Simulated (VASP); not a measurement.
Here is a VASP 6.6.1 calculation.

File INCAR:

```
SYSTEM = MoSeS
PREC = Accurate
ENCUT = 600
EDIFF = 1E-6
ISMEAR = 0
SIGMA = 0.03
LREAL = .False.
LASPH = .True.
NELM = 150
ALGO = Normal
ISIF = 3
LWAVE = .False.
LCHARG = .False.
ISPIN = 2
MAGMOM = 1 0 0
LORBIT = 11
LMAXMIX = 4
GGA = PE
IBRION = 2
NSW = 90
EDIFFG = -0.01
AMIX = 0.2
BMIX = 1E-4
AMIX_MAG = 0.8
BMIX_MAG = 1E-4
LATTICE_CONSTRAINTS = .TRUE. .TRUE. .FALSE.
```

File KPOINTS:

```
Automatic mesh
0
Gamma
  12 12 1
  0 0 0
```

Contents of POSCAR:

```
MoSeS
1.0
    3.4394182400      0.0000000000      0.0000000000
   -1.7197091200      2.9786235700      0.0000000000
    0.0000000000      0.0000000000     21.2290008000
Mo S Se
1 1 1
Direct
    0.0000000000      0.0000000000      0.5000000000
    0.3333333300      0.6666666700      0.5760516400
    0.3333333300      0.6666666700      0.4239483600
```

Potentials or basis: VASP PAW PBE potentials, release 64 (Mo_sv, S, Se).

Run with:

```console
$ cat potpaw_PBE.64/Mo_sv/POTCAR potpaw_PBE.64/S/POTCAR potpaw_PBE.64/Se/POTCAR > POTCAR
$ mpirun -np 1 vasp_std > vasp.out
```

Problem. Estimate the relaxed cell.

Solution. a = 3.252 Å, b = 3.252 Å, c = 21.229 Å, α = 90.00°, β = 90.00°, γ = 120.00°.

Problem. Predict the relaxed volume.

Solution. 64.82 Å³/atom.

Problem. What does it give for the net moment?

Solution. 0.00 μB per cell.

Problem. What does it give for the space group after relaxing (to 0.05 Å)?

Solution. P3m1 (No. 156).

Forces on the atoms (eV/Å):
```
Mo   0.000  0.000  0.003
S    0.000  0.000 -0.008
Se   0.000  0.000  0.005
```

Time and hardware: the PBE cell relaxation behind this (3 atoms in its input) took 22 min (wall time) on one MPI rank of AMD EPYC 7R13 (Zen 3). The host was shared, so the time is rough.
